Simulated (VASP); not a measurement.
All values below come from LDA (Ceperley-Alder, Perdew-Zunger), VASP's LDA PAW potentials (set 64) (plane waves; VASP 6.6.1).

The input files of a VASP run:

POSCAR:
```
WC
1.0
  1.4453144024  -2.5033580513   0.0000000000
  1.4453144024   2.5033580513   0.0000000000
  0.0000000000   0.0000000000   2.8162536642
W C
1 1
direct
  0.0000000000   0.0000000000   0.0000000000
  0.3333330000   0.6666670000   0.5000000000
```

File KPOINTS:
```
k-points along high-symmetry lines
10
Line-mode
Reciprocal
  0.000000   0.000000   0.000000 ! GAMMA
  0.500000  -0.000000   0.000000 ! M

  0.500000  -0.000000   0.000000 ! M
  0.333333   0.333333   0.000000 ! K

  0.333333   0.333333   0.000000 ! K
  0.000000   0.000000   0.000000 ! GAMMA

  0.000000   0.000000   0.000000 ! GAMMA
  0.000000   0.000000   0.500000 ! A

  0.000000   0.000000   0.500000 ! A
  0.500000  -0.000000   0.500000 ! L

  0.500000  -0.000000   0.500000 ! L
  0.333333   0.333333   0.500000 ! H

  0.333333   0.333333   0.500000 ! H
  0.000000   0.000000   0.500000 ! A

  0.500000  -0.000000   0.500000 ! L
  0.500000  -0.000000   0.000000 ! M

  0.333333   0.333333   0.500000 ! H
  0.333333   0.333333   0.000000 ! K
```

INCAR:
```
# general
SYSTEM =WC
PREC   =Accurate
ENCUT  =520
LREAL  =F
LASPH  =T
ICHARG =11

# electronic loop
EDIFF  =1E-7
NELM   =100
ALGO   =Normal
LMAXMIX=6

# smearing
ISMEAR =0
SIGMA  =0.05

# output
LWAVE  =F
LCHARG =F
LORBIT =11
```

POTCAR, in this order: W_sv C (LDA.64 set). Program: vasp_std. Read from the step before: CHGCAR.

Output

OSZICAR:
```
       N       E                     dE             d eps       ncg     rms          rms(c)
DAV:   1     0.110568216981E+03    0.11057E+03   -0.99365E+03  2348   0.156E+03
DAV:   2    -0.202582339093E+02   -0.13083E+03   -0.12702E+03  2710   0.382E+02
DAV:   3    -0.236794657186E+02   -0.34212E+01   -0.33592E+01  2802   0.572E+01
DAV:   4    -0.237121046839E+02   -0.32639E-01   -0.32586E-01  2595   0.578E+00
DAV:   5    -0.237123869960E+02   -0.28231E-03   -0.28229E-03  2695   0.563E-01
DAV:   6    -0.237123913680E+02   -0.43720E-05   -0.43724E-05  2666   0.719E-02
DAV:   7    -0.237123914605E+02   -0.92541E-07   -0.93184E-07  2772   0.999E-03
   1 F= -.23712391E+02 E0= -.23711544E+02  d E =-.169510E-02
```

OUTCAR:
```
 val. band max:       11.5646005064   @ k =   0.0000   0.0000   0.2778

 cond. band min:      11.5786777283   @ k =   0.4815   0.0370   0.5000



 k-point     1 :       0.0000    0.0000    0.0000
  band No.  band energies     occupation
      1     -62.2572      2.00000
      2     -26.4950      2.00000
      3     -26.3914      2.00000
      4     -26.3914      2.00000
      5      -3.1642      2.00000
      6       6.8238      2.00000
      7       7.8238      2.00000
      8       7.8238      2.00000
      9      11.3934      2.00000
     10      14.5171      0.00000
     11      14.5171      0.00000
     12      16.9620      0.00000
     13      16.9621      0.00000

 k-point     2 :       0.0556    0.0000    0.0000
  band No.  band energies     occupation
      1     -62.2552      2.00000
      2     -26.4913      2.00000
      3     -26.4196      2.00000
      4     -26.3978      2.00000
      5      -3.0799      2.00000
      6       6.8547      2.00000
      7       7.7066      2.00000
      8       7.9026      2.00000
      9      11.1247      2.00000
     10      14.4867      0.00000
     11      14.8122      0.00000
     12      16.7938      0.00000
     13      16.9023      0.00000

 k-point     3 :       0.1111    0.0000    0.0000
  band No.  band energies     occupation
      1     -62.2496      2.00000
      2     -26.5001      2.00000
      3     -26.4809      2.00000
      4     -26.4160      2.00000
      5      -2.8340      2.00000
      6       6.8305      2.00000
      7       7.5124      2.00000
      8       8.1330      2.00000
      9      10.5260      2.00000
     10      14.4002      0.00000
     11      15.4791      0.00000
     12      16.3478      0.00000
     13      16.7398      0.00000

 k-point     4 :       0.1667    0.0000    0.0000
  band No.  band energies     occupation
      1     -62.2410      2.00000
      2     -26.6217      2.00000
      3     -26.4649      2.00000
      4     -26.4438      2.00000
...
```

WC is a metal here: the valence and conduction band edges printed above are only the highest filled and lowest empty levels at the sampled k-points, not the edges of a gap. The density is held fixed in this step, so its total energy and stress have no physical meaning. Unless said otherwise, spin-orbit coupling is left out, though it shifts the bands of the heavy elements here.

The compound is WC in the wc structure. It was relaxed first.
